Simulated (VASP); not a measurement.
VASP runs on Zn (hcp) share one base input (PBE GGA, plane waves, VASP's PBE PAW potentials (set 64)) and change the settings named in each case.

POSCAR:
```
Zn
1.0
  1.3300000000  -2.3036280000   0.0000000000
  1.3300000000   2.3036280000   0.0000000000
  0.0000000000   0.0000000000   4.9500000000
Zn
2
direct
  0.3333330000   0.6666670000   0.2500000000
  0.6666670000   0.3333330000   0.7500000000
```

KPOINTS:
```
kpoints
0
Gamma
  14 14 7
```

INCAR:
```
SYSTEM=Zn
PREC=Accurate; ENCUT=400; LREAL=.FALSE.
LASPH=.TRUE.
EDIFF=1E-6; NELM=100; ALGO=Normal
LMAXMIX=4
ISMEAR=1; SIGMA=0.1
GGA=PE
ISIF=2
LWAVE=.FALSE.; LCHARG=.FALSE.
```

POTCAR, in this order: Zn (PBE.64 set). Program: vasp_std.

```
change                                                   E(σ→0) (eV/atom)  pressure (GPa)  −TS (eV)  irreducible k-points
-------------------------------------------------------  ----------------  --------------  --------  --------------------
base run                                                          -1.1018           -0.35   -0.0006                    96
KGAMMA = .FALSE., KSPACING = 0.16, KPOINTS file removed               ___             ___       ___                   360
KGAMMA = .TRUE., KSPACING = 0.25, KPOINTS file removed            -1.0992           -0.13   -0.0003                    64
KGAMMA = .TRUE., KSPACING = 0.5, KPOINTS file removed             -1.0975           -0.27    0.0022                    14
KGAMMA = .TRUE., KSPACING = 0.2, KPOINTS file removed             -1.1018           -0.35   -0.0006                    96
KGAMMA = .TRUE., KSPACING = 0.4, KPOINTS file removed             -1.1372           -0.53   -0.0002                    24
```

Task: Some entries are withheld; supply them.

Result: 
- KGAMMA = .FALSE., KSPACING = 0.16, KPOINTS file removed, E(σ→0) (eV/atom): -1.1066
- KGAMMA = .FALSE., KSPACING = 0.16, KPOINTS file removed, pressure (GPa): -0.33
- KGAMMA = .FALSE., KSPACING = 0.16, KPOINTS file removed, −TS (eV): 0.0002

Left out are runs that ran out of time, are held back, or changed the cell or the kind of run, fixed moments of cells without a moment, rows past the twelfth, gaps on odd meshes, pressures of charged cells and columns that move by less than the noise.

The compound is Zn in the hcp structure. The cell was not relaxed at this level.
